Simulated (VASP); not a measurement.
# AlHBrClO: training a force field on the fly

AlHBrClO, molecule in box, 5 atoms in the cell. PBE, machine-learned force field trained on the fly; PAW potentials O, Al, Cl, Br, H (PBE set).

## Input

INCAR.step1:
```
PREC = Normal
ENCUT = 400
EDIFF = 1E-5
LREAL = False
ALGO = Fast
NELMIN = 4
NELM = 100
ISYM = 0
ISMEAR = 0
SIGMA = 0.05
LWAVE = False
LCHARG = False
IBRION = 0
ISIF = 2
TEBEG = 300
POTIM = 0.7
RANDOM_SEED = 401680 0 0
MDALGO = 1
ANDERSEN_PROB = 0.1
NSW = 160
ML_LMLFF = True
ML_MODE = train
ML_CTIFOR = 1E-6
ML_WTSIF = 1E-10
ML_NMDINT = 1
ML_ICRITERIA = 0
```

INCAR.step2:
```
PREC = Normal
ENCUT = 400
EDIFF = 1E-5
LREAL = False
ALGO = Fast
NELMIN = 4
NELM = 100
ISYM = 0
ISMEAR = 0
SIGMA = 0.05
LWAVE = False
LCHARG = False
IBRION = 0
ISIF = 2
TEBEG = 180
POTIM = 0.7
RANDOM_SEED = 801988 0 0
MDALGO = 3
LANGEVIN_GAMMA = 10 10 10 10 10
NSW = 2000
TEEND = 375
ML_LMLFF = True
ML_MODE = train
ML_CTIFOR = 0.02
ML_WTSIF = 1E-10
ML_NMDINT = 2
```

INCAR.step3:
```
PREC = Normal
ENCUT = 400
EDIFF = 1E-5
LREAL = False
ALGO = Fast
NELMIN = 4
NELM = 100
ISYM = 0
ISMEAR = 0
SIGMA = 0.05
LWAVE = False
LCHARG = False
ML_LMLFF = True
ML_MODE = refit
```

INCAR.step4:
```
PREC = Normal
ENCUT = 400
ISYM = 0
ISMEAR = 0
SIGMA = 0.05
LWAVE = False
LCHARG = False
ML_LMLFF = True
ML_MODE = run
NWRITE = 2
IBRION = -1
NSW = 0
```

INCAR.step5:
```
PREC = Normal
ENCUT = 400
EDIFF = 1E-5
LREAL = False
ALGO = Fast
NELMIN = 4
NELM = 100
ISYM = 0
ISMEAR = 0
SIGMA = 0.05
LWAVE = False
LCHARG = False
```

INCAR.step6:
```
PREC = Normal
ENCUT = 400
ISYM = 0
ISMEAR = 0
SIGMA = 0.05
LWAVE = False
LCHARG = False
ML_LMLFF = True
ML_MODE = run
NWRITE = 0
IBRION = 2
NSW = 300
EDIFFG = -2E-4
ISIF = 2
```

KPOINTS:
```
k-points
0
Gamma
  1 1 1
```

POSCAR.step1:
```
AlHBrClO
1.0
    9.0000000000      0.0000000000      0.0000000000
    0.0000000000     10.0000000000      0.0000000000
    0.0000000000      0.0000000000      9.0000000000
O Al Cl Br H
1 1 1 1 1
Direct
    0.5671666600      0.6158200000      0.5464999900
    0.5279444500      0.4534900000      0.5204333300
    0.6228444500      0.3146900000      0.6624555500
    0.3771555500      0.3859700000      0.3375444500
    0.5273888900      0.6853100000      0.4852888900
```

Commands (each step's output is kept before the next begins):
```
cat potpaw_PBE.64/O/POTCAR potpaw_PBE.64/Al/POTCAR potpaw_PBE.64/Cl/POTCAR potpaw_PBE.64/Br/POTCAR potpaw_PBE.64/H/POTCAR > POTCAR
cp INCAR.step1 INCAR
cp POSCAR.step1 POSCAR
mpirun -np 4 vasp_gam > vasp.out
cp ML_ABN ../ML_AB
cp CONTCAR POSCAR
cp ../ML_AB ML_AB
cp INCAR.step2 INCAR
mpirun -np 4 vasp_gam > vasp.out
cp ML_ABN ../ML_AB
cp CONTCAR POSCAR
cp ../ML_AB ML_AB
cp INCAR.step3 INCAR
mpirun -np 4 vasp_gam > vasp.out
cp ML_FFN ../ML_FF
cp ../ML_FF ML_FF
rm ML_AB
cp INCAR.step4 INCAR
mpirun -np 4 vasp_gam > vasp.out
cp INCAR.step5 INCAR
mpirun -np 4 vasp_gam > vasp.out
cp INCAR.step6 INCAR
mpirun -np 4 vasp_gam > vasp.out
cp CONTCAR ../POSCAR.min
cp CONTCAR POSCAR
cp INCAR.step5 INCAR
mpirun -np 4 vasp_gam > vasp.out
cp INCAR.step4 INCAR
mpirun -np 4 vasp_gam > vasp.out
```

## Result

- Force error of the fit (eV/Å): 0.032
- Energy error of the fit (eV/atom): 0.0008

The training runs are MD at 180 to 375 K, 1.5 ps in all.

Between the relaxed minimum and a frame of the training run, the force field gives 0.151 eV and DFT 0.112 eV.

So the force field is off by 0.04 eV there.

ML_LOGFILE.step1:
```
# STATUS This line describes the overall status of each step.
# STATUS
# STATUS nstep ..... MD time step or input structure counter
# STATUS state ..... One-word description of step action
# STATUS             - "accurate"  (1) : Errors are low, force field is used
# STATUS             - "threshold" (2) : Errors exceeded threshold, structure is sampled from ab initio
# STATUS             - "learning"  (3) : Stored configurations are used for training force field
# STATUS             - "critical"  (4) : Errors are high, ab initio sampling and learning is enforced
# STATUS             - "predict"   (5) : Force field is used in prediction mode only, no error checking
# STATUS             - "predfast"  (6) : Prediction mode only, no error checking, no error estimates
# STATUS             - "interval"  (7) : Errors exceeded threshold, but too close to last sampling (ML_NMDINT)
# STATUS is ........ Integer representation of above one-word description (integer in parenthesis)
# STATUS doabin .... Perform ab initio calculation (T/F)
# STATUS iff ....... Force field available (T/F, False after startup hints to possible convergence problems)
[... 34 lines left out ...]
BEEF                  157   7.57780548E-06   5.14676145E-03   2.40627107E-03   1.00000000E-06   7.02671274E-02   3.06696395E-02
BEEF                  158   7.38446913E-06   5.11192252E-03   2.31946126E-03   1.00000000E-06   6.68498262E-02   2.93836387E-02
BEEF                  159   7.61697656E-06   5.30994828E-03   2.40444015E-03   1.00000000E-06   6.45697093E-02   2.86536044E-02
BEEF                  160   8.32061598E-06   5.46886867E-03   2.52102181E-03   1.00000000E-06   6.25386165E-02   2.79895937E-02
ERR                   157   5.90258874E-05   7.39357506E-03   1.07197759E+00
ERR                   158   5.87354922E-05   7.33195256E-03   1.07011375E+00
ERR                   159   5.99108320E-05   7.36140430E-03   1.06954941E+00
ERR                   160   5.89245378E-05   7.36017914E-03   1.07235778E+00
```

ML_LOGFILE.step2:
```
# STATUS This line describes the overall status of each step.
# STATUS
# STATUS nstep ..... MD time step or input structure counter
# STATUS state ..... One-word description of step action
# STATUS             - "accurate"  (1) : Errors are low, force field is used
# STATUS             - "threshold" (2) : Errors exceeded threshold, structure is sampled from ab initio
# STATUS             - "learning"  (3) : Stored configurations are used for training force field
# STATUS             - "critical"  (4) : Errors are high, ab initio sampling and learning is enforced
# STATUS             - "predict"   (5) : Force field is used in prediction mode only, no error checking
# STATUS             - "predfast"  (6) : Prediction mode only, no error checking, no error estimates
# STATUS             - "interval"  (7) : Errors exceeded threshold, but too close to last sampling (ML_NMDINT)
# STATUS is ........ Integer representation of above one-word description (integer in parenthesis)
# STATUS doabin .... Perform ab initio calculation (T/F)
# STATUS iff ....... Force field available (T/F, False after startup hints to possible convergence problems)
[... 34 lines left out ...]
BEEF                 1997   1.31222334E-05   5.05441586E-03   2.45378387E-03   7.37609472E-03   4.26691376E-02   2.50433115E-02
BEEF                 1998   1.42641555E-05   5.83254968E-03   2.75532287E-03   7.37609472E-03   4.29827093E-02   2.55460702E-02
BEEF                 1999   1.53435830E-05   6.66561936E-03   3.04353735E-03   7.37609472E-03   4.35745870E-02   2.62146722E-02
BEEF                 2000   1.48429677E-05   6.45899841E-03   2.96373218E-03   7.41764772E-03   4.36335994E-02   2.67175173E-02
ERR                  1971   1.23388568E-04   1.16437074E-02   9.89787910E-01
ERR                  1977   1.21591067E-04   1.15791989E-02   9.83825904E-01
ERR                  1987   1.20142744E-04   1.16812758E-02   9.74847341E-01
ERR                  2000   1.17289482E-04   1.17356448E-02   9.75843796E-01
```

ML_LOGFILE.step3:
```
# STATUS This line describes the overall status of each step.
# STATUS
# STATUS nstep ..... MD time step or input structure counter
# STATUS state ..... One-word description of step action
# STATUS             - "accurate"  (1) : Errors are low, force field is used
# STATUS             - "threshold" (2) : Errors exceeded threshold, structure is sampled from ab initio
# STATUS             - "learning"  (3) : Stored configurations are used for training force field
# STATUS             - "critical"  (4) : Errors are high, ab initio sampling and learning is enforced
# STATUS             - "predict"   (5) : Force field is used in prediction mode only, no error checking
# STATUS             - "predfast"  (6) : Prediction mode only, no error checking, no error estimates
# STATUS             - "interval"  (7) : Errors exceeded threshold, but too close to last sampling (ML_NMDINT)
# STATUS is ........ Integer representation of above one-word description (integer in parenthesis)
# STATUS doabin .... Perform ab initio calculation (T/F)
# STATUS iff ....... Force field available (T/F, False after startup hints to possible convergence problems)
[... 20 lines left out ...]
# BEEF bee_ave_stress ... Bayesian error estimate of stresses (average) (kB)
# BEEF              nstep       bee_energy    bee_max_force    bee_ave_force        threshold   bee_max_stress   bee_ave_stress
# BEEF                  2                3                4                5                6                7                8
# SPRSC This line shows the results of sparsification regarding the number
# SPRSC of reference structures and local reference configurations.
# SPRSC
STATUS                  0  learning  3      T      F         0         0
STATUS                  1  accurate  1      F      T         1         1
SPRSC                   0       359       359 O        107       107 Al       117       117 Cl        76        76 Br        79        79 H         94        94
ERR                     0   7.90503724E-04   3.16839856E-02   2.14933811E-01
```

Limits: the nuclei move classically; the refit leaves out ML_WTSIF, which the training sets, so it also fits the stress of the vacuum and its force errors grow; set it there too.

VASP 6.6.1 took 603 s on 4 cores (AMD EPYC 9R45 (Zen 5)), a shared host.
